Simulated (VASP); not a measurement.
OSZICAR of a VASP run on TiB₂ (AlB2 type):

OSZICAR:
```
       N       E                     dE             d eps       ncg     rms          rms(c)
DAV:   1     0.140229225593E+03    0.14023E+03   -0.10473E+04  2964   0.180E+03
DAV:   2    -0.187811738502E+02   -0.15901E+03   -0.15519E+03  3034   0.425E+02
DAV:   3    -0.291868222740E+02   -0.10406E+02   -0.10263E+02  4280   0.101E+02
DAV:   4    -0.295828461510E+02   -0.39602E+00   -0.39550E+00  3809   0.178E+01
DAV:   5    -0.295943838415E+02   -0.11538E-01   -0.11537E-01  4332   0.264E+00    0.172E+01
DAV:   6    -0.243841407856E+02    0.52102E+01   -0.26078E+01  3959   0.601E+01    0.394E+00
DAV:   7    -0.244209536256E+02   -0.36813E-01   -0.16372E+00  3309   0.152E+01    0.342E+00
DAV:   8    -0.244310550513E+02   -0.10101E-01   -0.16043E-01  4319   0.365E+00    0.724E-01
DAV:   9    -0.244248557446E+02    0.61993E-02   -0.65731E-02  4006   0.344E+00    0.290E-01
DAV:  10    -0.244241172212E+02    0.73852E-03   -0.51774E-03  3716   0.102E+00    0.682E-02
DAV:  11    -0.244241178072E+02   -0.58601E-06   -0.31069E-04  4193   0.235E-01    0.555E-02
DAV:  12    -0.244240981251E+02    0.19682E-04   -0.13248E-04  3816   0.159E-01    0.954E-03
DAV:  13    -0.244240974519E+02    0.67326E-06   -0.10877E-05  3640   0.442E-02    0.251E-03
DAV:  14    -0.244240974519E+02   -0.39790E-10   -0.25913E-07  1692   0.693E-03
   1 F= -.23637458E+02 E0= -.23637218E+02  d E =-.236375E+02
```

Problem. Which electronic solver shows in the log?

Solution. It is blocked Davidson (ALGO = Normal, or the opening steps of other solvers). The INCAR had ALGO = Normal.

Problem. Can the final energy be trusted as converged?

Solution. The run converged. It stopped with EDIFF = 1E-6, NELM = 100, NSW = 40 and EDIFFG = -0.02 after 1 ionic step (PBE GGA, plane waves, VASP's PBE PAW potentials (set 64)).

The compound is TiB2 in the AlB2 type structure. This run is a relaxation under an external pressure of 5 GPa (PSTRESS = 50), started from a cell already relaxed at that pressure. F and E0 in the last line therefore include the pV term, which the energies of the DAV lines leave out.
